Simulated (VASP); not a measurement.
# TiNb (P4/mmm) in VASP: a series of runs

The runs below take TiNb through single point, relaxation of volume and atoms at fixed shape, with PBEsol.

All numbers are computed with VASP 6.6.1; they aren't measurements. Logs are shortened: lines on timing, memory, paths and dates and some standing lists are left out, and cuts for length are marked.

**1. The cell of the first run**

Symmetry: P4/mmm, No. 123, tetragonal system. The conventional cell has a = 2.905 Å, b = 2.905 Å, c = 4.109 Å, α = 90.00°, β = 90.00°, γ = 90.00°. Ti (site symmetry 4/mmm) has 4 Ti at 2.91 Å and 8 Nb at 2.91 Å within 3.8 Å. Nb (site symmetry 4/mmm) has 8 Ti at 2.91 Å and 4 Nb at 2.91 Å within 3.8 Å.

**2. Single point, PBEsol**

INCAR

```
SYSTEM = TiNb
ALGO = Normal ; EDIFF = 1E-6
ENCUT = 520 ; GGA = PS
ISIF = 2 ; ISMEAR = -1
LASPH = .True. ; LCHARG = .False.
LREAL = .False. ; LWAVE = .False.
NBANDS = 33 ; NELM = 60
PREC = Accurate ; SIGMA = 0.1
```

KPOINTS

```
k-points
0
Gamma
  5 5 5
  0 0 0
```

POSCAR

```
TiNb
1.0
    4.1085202048      0.0000000000      0.0000000000
    0.0000000000      4.1085202048      0.0000000000
    0.0000000000      0.0000000000      4.1085202048
Ti Nb
2 2
Direct
    0.0000000000      0.0000000000      0.0000000000
    0.0000000000      0.5000000000      0.5000000000
    0.5000000000      0.0000000000      0.5000000000
    0.5000000000      0.5000000000      0.0000000000
```

Potentials or basis: VASP PAW PBE potentials, release 64 (Ti_sv, Nb_sv).

Run with:

```console
cat potpaw_PBE.64/Ti_sv/POTCAR potpaw_PBE.64/Nb_sv/POTCAR > POTCAR
mpirun -np 1 vasp_std > vasp.out
```

OUTCAR:

```text
SYSTEM = TiNb
   EDIFF = 1E-6
   ENCUT = 520
   GGA = PS
   ISIF = 2
   ISMEAR = -1
   LASPH = .True.
   LREAL = .False.
   NELM = 60
   PREC = Accurate

 ion  position               nearest neighbor table
   1  0.000  0.000  0.000-   2 2.91   3 2.91   4 2.91   2 2.91   3 2.91   2 2.91   4 2.91   2 2.91
                             3 2.91   4 2.91   3 2.91   4 2.91
   2  0.000  0.500  0.500-   1 2.91   3 2.91   4 2.91   1 2.91   4 2.91   1 2.91   3 2.91   1 2.91
                             3 2.91   4 2.91   4 2.91   3 2.91
   3  0.500  0.000  0.500-   1 2.91   2 2.91   4 2.91   1 2.91   4 2.91   2 2.91   4 2.91   4 2.91
                             1 2.91   2 2.91   1 2.91   2 2.91
   4  0.500  0.500  0.000-   1 2.91   2 2.91   3 2.91   2 2.91   3 2.91   1 2.91   3 2.91   3 2.91
                             1 2.91   2 2.91   2 2.91   1 2.91

  LATTYP: Found a simple cubic cell.
 ALAT       =     4.1085202048

  Lattice vectors:

 A1 = (   4.1085202048,   0.0000000000,   0.0000000000)
 A2 = (   0.0000000000,   4.1085202048,   0.0000000000)
 A3 = (   0.0000000000,   0.0000000000,   4.1085202048)

Analysis of symmetry for initial positions (statically):
=====================================================================
 Subroutine PRICEL returns following result:

  LATTYP: Found a simple tetragonal cell.
 ALAT       =     2.9051624975
 C/A-ratio  =     1.4142135624

  Lattice vectors:

 A1 = (   0.0000000000,   2.0542601024,  -2.0542601024)
 A2 = (   0.0000000000,   2.0542601024,   2.0542601024)
 A3 = (   4.1085202048,   0.0000000000,   0.0000000000)

   2 primitive cells build up your supercell.

 Routine SETGRP: Setting up the symmetry group for a
 simple cubic supercell.

 Subroutine GETGRP returns: Found 16 space group operations
 (whereof 16 operations were pure point group operations)
 out of a pool of 48 trial point group operations.

The static configuration has the point symmetry D_4h.

Analysis of symmetry for dynamics (positions and initial velocities):
=====================================================================
 Subroutine PRICEL returns following result:

  LATTYP: Found a simple tetragonal cell.
 ALAT       =     2.9051624975
 C/A-ratio  =     1.4142135624

  Lattice vectors:

 A1 = (   0.0000000000,   2.0542601024,  -2.0542601024)
 A2 = (   0.0000000000,   2.0542601024,   2.0542601024)
 A3 = (   4.1085202048,   0.0000000000,   0.0000000000)

   2 primitive cells build up your supercell.

 Routine SETGRP: Setting up the symmetry group for a
 simple cubic supercell.

 Subroutine GETGRP returns: Found 16 space group operations
 (whereof 16 operations were pure point group operations)
 out of a pool of 48 trial point group operations.

The dynamic configuration has the point symmetry D_4h.

 Subroutine INISYM returns: Found 16 space group operations
 (whereof 16 operations are pure point group operations),
 and found     2 'primitive' translations

----------------------------------------------------------------------------------------

                                     Primitive cell

  volume of cell :      34.6758

  direct lattice vectors                    reciprocal lattice vectors
     0.000000000  2.054260102 -2.054260102     0.000000000  0.243396637 -0.243396637
     0.000000000  2.054260102  2.054260102     0.000000000  0.243396637  0.243396637
     4.108520205  0.000000000  0.000000000     0.243396637  0.000000000  0.000000000

  length of vectors
     2.905162497  2.905162497  4.108520205     0.344214825  0.344214825  0.243396637

  position of ions in fractional coordinates (direct lattice)
     0.000000000  0.000000000  0.000000000
     0.500000000  0.500000000  0.500000000

  ion indices of the primitive-cell ions
   primitive index   ion index
                 1           1
                 2           3

----------------------------------------------------------------------------------------

 KPOINTS: k-points

Automatic generation of k-mesh.
 Grid dimensions read from file:
 generate k-points for:    5    5    5

 Generating k-lattice:

  Cartesian coordinates                     Fractional coordinates (reciprocal lattice)
     0.048679327  0.000000000  0.000000000     0.200000000  0.000000000  0.000000000
     0.000000000  0.048679327  0.000000000     0.000000000  0.200000000  0.000000000
     0.000000000  0.000000000  0.048679327     0.000000000  0.000000000  0.200000000

  Length of vectors
     0.048679327  0.048679327  0.048679327

  Shift w.r.t. Gamma in fractional coordinates (k-lattice)
     0.000000000  0.000000000  0.000000000

 Subroutine IBZKPT returns following result:
 ===========================================

 Found     18 irreducible k-points:

 Following reciprocal coordinates:
            Coordinates               Weight
  0.000000  0.000000  0.000000      1.000000
  0.200000  0.000000  0.000000      2.000000
  0.000000  0.200000  0.000000      4.000000
  0.400000  0.000000  0.000000      2.000000
  0.000000  0.400000  0.000000      4.000000
  0.200000  0.200000  0.000000      8.000000
[... 10 lines left out ...]
  0.200000  0.400000  0.400000      8.000000
  0.400000  0.400000  0.400000      8.000000
   k-points           NKPTS =     18   k-points in BZ     NKDIM =     18   number of bands    NBANDS=     33
   number of dos      NEDOS =    301   number of ions     NIONS =      4
   total plane-waves  NPLWV =  32768
   dimension x,y,z NGX =    32 NGY =   32 NGZ =   32
   dimension x,y,z NGXF=    64 NGYF=   64 NGZF=   64
   ions per type =               2   2
   NGX,Y,Z   is equivalent  to a cutoff of  12.95, 12.95, 12.95 a.u.
   NGXF,Y,Z  is equivalent  to a cutoff of  25.90, 25.90, 25.90 a.u.
 SYSTEM =  TiNb
   PREC   = accura    normal or accurate (medium, high low for compatibility)
   ISTART =      0    job   : 0-new  1-cont  2-samecut
   ICHARG =      2    charge: 1-file 2-atom 10-const
   ISPIN  =      1    spin polarized calculation?
   LNONCOLLINEAR =      F non collinear calculations
   LSORBIT =      F    spin-orbit coupling
   LASPH  =      T    aspherical Exc in radial PAW
   ENCUT  =  520.0 eV  38.22 Ry    6.18 a.u.   7.64  7.64  7.64*2*pi/ulx,y,z
   NELM   =     60;   NELMIN=  2; NELMDL= -5     # of ELM steps
   EDIFF  = 0.1E-05   stopping-criterion for ELM
   LREAL  =      F    real-space projection
   EDIFFG = 0.1E-04   stopping-criterion for IOM
   NSW    =      0    number of steps for IOM
   IBRION =     -1    ionic relax: 0-MD 1-quasi-New 2-CG
   NFREE  =      0    steps in history (QN), initial steepest desc. (CG)
   ISIF   =      2    stress and relaxation
   ISYM   =      2    0-nonsym 1-usesym 2-fastsym
   POTIM  = 0.5000    time-step for ionic-motion
   TEBEG  =    0.0;   TEEND  =   0.0 temperature during run
   PSTRESS=    0.0 pullay stress
   NELECT =      50.0000    total number of electrons
   NUPDOWN=      -1.0000    fix difference up-down
   EMIN   =  10.00;   EMAX   =-10.00  energy-range for DOS
   EFERMI =   0.00;   METHOD = LEGACY
   ISMEAR =    -1;   SIGMA  =   0.10  broadening in eV -4-tet -1-fermi 0-gaus
   EFERMI_NEDOS =   21; number of points for ismear=-14 and -15
   IALGO  =     38    algorithm
   IMIX   =      4    mixing-type and parameters
     AMIX     =   0.40;   BMIX     =  1.00
     AMIX_MAG =   1.60;   BMIX_MAG =  1.00
  volume/ion in A,a.u.               =      17.34       117.00
  Fermi-wavevector in a.u.,A,eV,Ry     =   1.467955  2.774033 29.319083  2.154892
  Thomas-Fermi vector in A             =   2.583511
   LORBIT       =      0    0 simple, 1 ext, 2 COOP (PROOUT), +10 PAW based schemes
   GGA     = PS    functional components
   LHFCALC =     F    Hartree Fock is set to
   AEXX    =    0.0000 exact exchange contribution
   IVDW    =     0    specifies the selected vdW correction
   LEPSILON=     F    determine dielectric tensor
   LRPA    =     F    only Hartree local field effects (RPA)
 non-spin polarized calculation
  energy-cutoff  :      520.00
  volume of cell :       69.35
 maximum number of plane-waves:      1887
 NGX is ok and might be reduce to    32
   NGX = 15   NGY = 15   NGZ = 15

 number of electron      50.0000007 magnetization

 Free energy of the ion-electron system (eV)
  ---------------------------------------------------
  ext. energy  EPLUGINS =         0.00000000
  ---------------------------------------------------
  free energy    TOTEN  =       -38.06938419 eV

  energy without entropy =      -37.87244356  energy(sigma->0) =      -37.97091388

 E-fermi :  10.0154     XC(G=0): -12.2532

 val. band max:       10.0070431244   @ k =   0.0000   0.4000   0.2000
 cond. band min:      10.0432076644   @ k =   0.0000   0.4000   0.0000
 fundamental gap:      0.0361645400
 Fermi energy:        10.0154152597

 k-point     1 :       0.0000    0.0000    0.0000
  band No.  band energies     occupation
      1     -46.4506      2.00000
      2     -46.3601      2.00000
      3     -44.3586      2.00000
      4     -44.1883      2.00000
      5     -22.9514      2.00000
      6     -22.9514      2.00000
[... 25 lines left out ...]
     32      13.7551      0.00000
     33      13.8305      0.00000

 k-point     2 :       0.2000    0.0000    0.0000
  band No.  band energies     occupation
      1     -46.4484      2.00000
      2     -46.3599      2.00000
      3     -44.3613      2.00000
      4     -44.1880      2.00000
      5     -22.9399      2.00000
      6     -22.9399      2.00000
[... 25 lines left out ...]
     32      13.1412      0.00000
     33      13.8516      0.00000
[... 538 lines left out ...]
     32      11.2831      0.00001
     33      12.8598      0.00000

 k-point    18 :       0.4000    0.4000    0.4000
  band No.  band energies     occupation
      1     -46.4053      2.00000
      2     -46.3972      2.00000
      3     -44.2839      2.00000
      4     -44.2669      2.00000
      5     -23.0090      2.00000
      6     -22.9804      2.00000
[... 25 lines left out ...]
     32      10.9984      0.00011
     33      13.7445      0.00000

------------------------ aborting loop because EDIFF is reached ----------------------------------------

  FORCE on cell =-STRESS in cart. coord.  units (eV):
  Direction    XX          YY          ZZ          XY          YZ          ZX
  --------------------------------------------------------------------------------------
  -------------------------------------------------------------------------------------
  Total        0.0025880     -0.1422845     -0.1422845      0.0000000      0.0000000      0.0000000
  in kB        0.0597895     -3.2870922     -3.2870922      0.0000000      0.0000000      0.0000000
  external PRESSURE =      -2.1714650 kB  Pullay stress =       0.0000000 kB

 VOLUME and BASIS-vectors are now :
 -----------------------------------------------------------------------------
  energy-cutoff  :      520.00
  volume of cell :       69.35
      direct lattice vectors                 reciprocal lattice vectors
     4.108520205  0.000000000  0.000000000     0.243396637  0.000000000  0.000000000
     0.000000000  4.108520205  0.000000000     0.000000000  0.243396637  0.000000000
     0.000000000  0.000000000  4.108520205     0.000000000  0.000000000  0.243396637

 POSITION                                       TOTAL-FORCE (eV/Angst)
 -----------------------------------------------------------------------------------
      0.00000      0.00000      0.00000         0.000000     -0.000000     -0.000000
      0.00000      2.05426      2.05426         0.000000     -0.000000     -0.000000
      2.05426      0.00000      2.05426         0.000000      0.000000      0.000000
      2.05426      2.05426      0.00000         0.000000      0.000000      0.000000
 -----------------------------------------------------------------------------------
    total drift:                                0.000000     -0.000000     -0.000000

  FREE ENERGIE OF THE ION-ELECTRON SYSTEM (eV)
  ---------------------------------------------------
  free  energy   TOTEN  =       -38.0693841911 eV

  energy  without entropy=      -37.8724435621  energy(sigma->0) =      -37.97091388
```

It took 40 s on 1 thread of Intel Xeon 6975P-C (Granite Rapids), shared host; peak memory 0.18 GiB.

What came out:

| Item | Value |
| --- | --- |
| Free energy | -38.0694 eV |
| Pressure | -0.2 GPa |
| Band gap on the k mesh | zero (bands 25 and 26 overlap by 1.31 eV) |

Stress tensor (GPa, compression positive):
```
 0.01  0.00  0.00
 0.00 -0.33  0.00
 0.00  0.00 -0.33
```

Levels at points of the mesh, in eV from the Fermi level:
```csv
k point,band 21,band 22,band 23,band 24,band 25,band 26,band 27,band 28,band 29,band 30
"(0.00, 0.00, 0.00)",-2.81,-2.67,-2.67,0.53,0.53,0.58,2.58,2.64,3.39,3.39
```

Caveat: the PAW data sets were made with another functional, which shifts forces and pressure a little.

**3. Relaxation of volume and atoms at fixed shape, PBEsol**

This run uses another cell than the first one, of 18.00 Å³/atom.

INCAR

```
ALGO     = Normal         # electronic algorithm
EDIFF    = 1E-6           # SCF threshold, eV
EDIFFG   = -0.03          # ionic threshold
ENCUT    = 600            # plane-wave cutoff, eV
GGA      = PS             # functional
IBRION   = 2              # ionic algorithm
ISIF     = 8              # what is computed and relaxed
ISMEAR   = -1             # smearing method
LASPH    = T              # aspherical terms in the spheres
LCHARG   = F              # write CHGCAR
LREAL    = F              # projectors in reciprocal space
LWAVE    = F              # write WAVECAR
NELM     = 100            # most SCF steps
NSW      = 50             # ionic steps
PREC     = Accurate       # precision mode
SIGMA    = 0.1            # smearing width, eV
```

KPOINTS

```
k-points
0
Gamma
  5 5 5
```

POSCAR

```
TiNb
1.0
    4.1600000000      0.0000000000      0.0000000000
    0.0000000000      4.1600000000      0.0000000000
    0.0000000000      0.0000000000      4.1600000000
Ti Nb
2 2
Direct
    0.0000000000      0.0000000000      0.0000000000
    0.0000000000      0.5000000000      0.5000000000
    0.5000000000      0.0000000000      0.5000000000
    0.5000000000      0.5000000000      0.0000000000
```

Potentials or basis: VASP PAW PBE potentials, release 64 (Ti_sv, Nb_sv).

Run with:

```console
cat potpaw_PBE.64/Ti_sv/POTCAR potpaw_PBE.64/Nb_sv/POTCAR > POTCAR
mpirun -np 1 vasp_std > vasp.out
```

Run time: 2.6 min. Hardware: 1 thread of Intel Xeon 6975P-C (Granite Rapids), shared host; peak memory 0.23 GiB.

The run converged. Its results:

```yaml
Free_energy: -38.0708 eV
Relaxed_volume: 17.32 Å³/atom
Relaxed_cell: a = 4.107 Å, b = 4.107 Å, c = 4.107 Å, α = 90.00°, β = 90.00°, γ = 90.00°
Space_group_after_relaxing_to_0.1_Å: P4/mmm (No. 123)
Energy_gained_by_relaxing: 11.7 meV/atom
Ionic_steps: 3
Pressure_after_relaxing: -0.1 GPa
Band_gap_on_the_k_mesh: zero (bands 25 and 26 overlap by 1.31 eV)
```

Stress tensor (GPa, compression positive):
```
 0.15  0.00  0.00
 0.00 -0.19  0.00
 0.00  0.00 -0.19
```

The path:
```tsv
step	energy change (eV)	largest force (eV/Å)	pressure (GPa)	volume (Å³)
1	0.0000	0.0000	-5.34	71.99
2	0.0327	0.0000	8.00	65.92
3	-0.0470	0.0000	-0.07	69.28
```

Final structure:
```
Ti Nb
1.0
     4.10710    0.00000    0.00000
     0.00000    4.10710    0.00000
     0.00000    0.00000    4.10710
Ti Nb
2 2
Cartesian
  0.0000 0.0000 0.0000
  0.0000 2.0535 2.0535
  2.0535 0.0000 2.0535
  2.0535 2.0535 0.0000
```

Levels at points of the mesh, in eV from the Fermi level:
| k point | band 22 | band 23 | band 24 | band 25 | band 26 | band 27 | band 28 | band 29 |
| --- | --- | --- | --- | --- | --- | --- | --- | --- |
| (0.00, 0.00, 0.00) | -2.68 | -2.68 | 0.53 | 0.53 | 0.58 | 2.59 | 2.64 | 3.39 |

Caveat: the PAW data sets were made with another functional, which shifts forces and pressure a little.
